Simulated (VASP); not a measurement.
Given:

```xyz
4
Lattice="4.5086 2.4861 2.4861 2.4861 4.5086 2.4861 2.4861 2.4861 4.5086" Properties=species:S:1:pos:R:3 pbc="T T T"
Fe     0.0000     0.0000     0.0000
Fe     4.7404     4.7404     4.7404
O      2.3702     2.3702     2.3702
O      7.1106     7.1106     7.1106
```
Starting moments (μB, in the order of the record's atoms Fe Fe O O): 3.4 -3.4 0.0 0.0.

The numbers are results of PBE GGA, VASP's PBE PAW potentials (set 64) (plane waves; VASP), not measurements. Settings: 520 eV cut-off, 14×14×14 Γ-centred mesh, tetrahedra with Blöchl corrections, potentials Fe O.

The cores are frozen, which limits the accuracy of field gradients.

Give the principal components of the electric field gradient (V/Å²) and the asymmetry η at each nucleus.

| atom | Vxx | Vyy | Vzz | η |
|---|---|---|---|---|
| Fe1 | 4.3 | 4.3 | -8.6 | 0.00 |
| Fe2 | 4.3 | 4.3 | -8.6 | 0.00 |
| O3 | -15.2 | -15.2 | 30.4 | 0.00 |
| O4 | -15.2 | -15.2 | 30.4 | 0.00 |

The compound is FeO in the rock salt, AFM-II order structure. It was relaxed first.
